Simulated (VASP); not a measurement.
Input of a VASP 6.6.1 run:

File INCAR:

```
PREC = Accurate
ENCUT = 600
EDIFF = 1E-6
ISMEAR = 0
SIGMA = 0.05
LREAL = False
LASPH = True
NELM = 100
ALGO = Fast
ISIF = 3
LWAVE = False
LCHARG = False
GGA = PE
IBRION = 2
NSW = 60
EDIFFG = -0.01
```

The input KPOINTS:

```
regular mesh
0
Gamma
  9 9 5
```

File POSCAR:

```
BF
1.0
    2.9115261600      0.0000000000      0.0000000000
    0.0000000000      2.9115261600      0.0000000000
    0.0000000000      0.0000000000      5.1653836300
B F
2 2
Direct
    0.0000000000      0.5000000000      0.0000000000
    0.5000000000      0.0000000000      0.5000000000
    0.5000000000      0.5000000000      0.7500000000
    0.5000000000      0.5000000000      0.2500000000
```

Potentials or basis: VASP PAW PBE potentials, release 64 (B, F).

Command:

```bash
$ cat potpaw_PBE.64/B/POTCAR potpaw_PBE.64/F/POTCAR > POTCAR
$ mpirun -np 1 vasp_std > vasp.out
```

Q: Estimate the relaxed volume.

A: 7.99 Å³/atom.

Q: Estimate the band gap on the k mesh.

A: 0.35 eV, indirect (least direct gap 0.99 eV).

Q: Predict the space group after relaxing (to 0.05 Å).

A: P4_2/mmc (No. 131).

Final structure:
```cif
data_structure
_symmetry_space_group_name_H-M 'P 1'
_symmetry_Int_Tables_number 1
_cell_length_a 2.2579
_cell_length_b 2.2579
_cell_length_c 6.2722
_cell_angle_alpha 90.000
_cell_angle_beta 90.000
_cell_angle_gamma 90.000
_cell_volume 31.98
loop_
_atom_site_label
_atom_site_type_symbol
_atom_site_fract_x
_atom_site_fract_y
_atom_site_fract_z
_atom_site_occupancy
B1 B 0.00000 0.50000 0.00000 1
B2 B 0.50000 0.00000 0.50000 1
F1 F 0.50000 0.50000 0.75000 1
F2 F 0.50000 0.50000 0.25000 1
```

Caveat: the volume moved by over 15 % at a fixed basis, so the end points are rough; an odd mesh through Γ misses points on the zone boundary, where band edges often lie.

Run time: the PBE cell relaxation behind this (4 atoms in its input) took 94 s of wall time on one MPI rank of Intel Xeon 6975P-C (Granite Rapids). The host was shared with other jobs.
